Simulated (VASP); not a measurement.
OSZICAR of a VASP run on InAgO$_{2}$ (space group R-3m):

### OSZICAR
```
       N       E                     dE             d eps       ncg     rms          rms(c)
DAV:   1     0.358939449913E+03    0.35894E+03   -0.18519E+04  1942   0.203E+03
DAV:   2     0.141129301893E+02   -0.34483E+03   -0.33038E+03  2112   0.492E+02
DAV:   3    -0.231490686844E+02   -0.37262E+02   -0.36757E+02  2410   0.160E+02
DAV:   4    -0.243291199612E+02   -0.11801E+01   -0.11772E+01  2160   0.295E+01
DAV:   5    -0.243704504926E+02   -0.41331E-01   -0.41324E-01  2684   0.544E+00    0.146E+01
DAV:   6    -0.211056270363E+02    0.32648E+01   -0.15970E+01  2966   0.513E+01    0.973E+00
DAV:   7    -0.210338665975E+02    0.71760E-01   -0.13547E+00  2040   0.124E+01    0.479E+00
DAV:   8    -0.210135871577E+02    0.20279E-01   -0.33590E-01  2576   0.486E+00    0.184E+00
DAV:   9    -0.210004097173E+02    0.13177E-01   -0.59763E-02  3042   0.322E+00    0.266E-01
DAV:  10    -0.210004275069E+02   -0.17790E-04   -0.53545E-03  2082   0.787E-01    0.125E-01
DAV:  11    -0.210004649686E+02   -0.37462E-04   -0.11935E-03  2684   0.312E-01    0.434E-02
DAV:  12    -0.210004738945E+02   -0.89259E-05   -0.70621E-05  2696   0.110E-01    0.252E-02
DAV:  13    -0.210004730909E+02    0.80354E-06   -0.11913E-05  2660   0.367E-02    0.116E-02
DAV:  14    -0.210004732056E+02   -0.11473E-06   -0.25147E-06  1798   0.230E-02
   1 F= -.21000473E+02 E0= -.21000473E+02  d E =-.210005E+02
       N       E                     dE             d eps       ncg     rms          rms(c)
DAV:   1    -0.210016617219E+02   -0.11886E-02   -0.54895E-02  2406   0.288E+00    0.307E-01
DAV:   2    -0.210005905077E+02    0.10712E-02   -0.49397E-03  2194   0.782E-01    0.697E-02
DAV:   3    -0.210005208549E+02    0.69653E-04   -0.18187E-04  2592   0.283E-01    0.367E-02
DAV:   4    -0.210005021388E+02    0.18716E-04   -0.55675E-05  2666   0.168E-01    0.227E-02
DAV:   5    -0.210005023102E+02   -0.17137E-06   -0.68814E-06  1870   0.233E-02
   2 F= -.21000502E+02 E0= -.21000502E+02  d E =-.291046E-04
```

### Question
Which electronic solver shows in the log?

### Answer
It is blocked Davidson (ALGO = Normal, or the opening steps of other solvers). The INCAR had ALGO = Normal.

### Question
Can the final energy be trusted as converged?

### Answer
Self-consistency was reached. It stopped with EDIFF = 1E-6, NELM = 100, NSW = 60 and EDIFFG = -0.02 after 2 ionic steps (PBEsol GGA, plane waves, VASP's PBE PAW potentials (set 64)).

The structure comes from a computed database's InAgO2 entry (R-3m); how it stands against other phases isn't given here. This run relaxes it. Symmetry was kept, so distortions that lower it aren't found. The start is the result of an earlier pass.
